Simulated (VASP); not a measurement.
A run of VASP 6.6.1 is set up as follows.

The input INCAR:

```
PREC = Accurate ; ENCUT = 520
EDIFF = 1E-7 ; ISMEAR = 0
SIGMA = 0.02 ; LREAL = F
LASPH = T ; NELM = 100
ALGO = Fast ; ISIF = 2
LWAVE = F ; LCHARG = F
LDIPOL = T ; IDIPOL = 3
DIPOL = 0.5 0.5 0.498 ; GGA = PE
IVDW = 12 ; NBANDS = 23
```

File KPOINTS:

```
regular mesh
0
Gamma
  9 9 1
```

File POSCAR:

```
GaBiH2
1.0
    4.6580000000      0.0000000000      0.0000000000
   -2.3290000000      4.0339463308      0.0000000000
    0.0000000000      0.0000000000     32.0000000000
Ga Bi H
1 1 2
Direct
    0.3333333333      0.6666666667      0.5124250044
    0.6666666667      0.3333333333      0.4869370732
    0.3333333333      0.6666666667      0.5615532371
    0.6666666667      0.3333333333      0.4309594871
```

Potentials or basis: VASP PAW PBE potentials, release 64 (Ga_d, Bi_d, H).

Command:

```bash
$ cat potpaw_PBE.64/Ga_d/POTCAR potpaw_PBE.64/Bi_d/POTCAR potpaw_PBE.64/H/POTCAR > POTCAR
$ mpirun -np 1 vasp_std > vasp.out
```

(1) Predict the band gap on the k mesh.

(2) Predict the dispersion energy per atom.

(3) What does it give for the largest force?

## Answers

(1) 0.13 eV, direct.

(2) -0.083 eV.

(3) 0.191 eV/Å.

Caveat: spin-orbit coupling is left out, which as a rule narrows the gap of such compounds by several tenths of an eV.

Time and hardware: the PBE+D3(BJ) single point behind this (4 atoms in its input) needed 7.1 min (wall time) on one MPI rank of Intel Xeon Platinum 8488C (Sapphire Rapids). The host was shared with other jobs, which can slow a run.
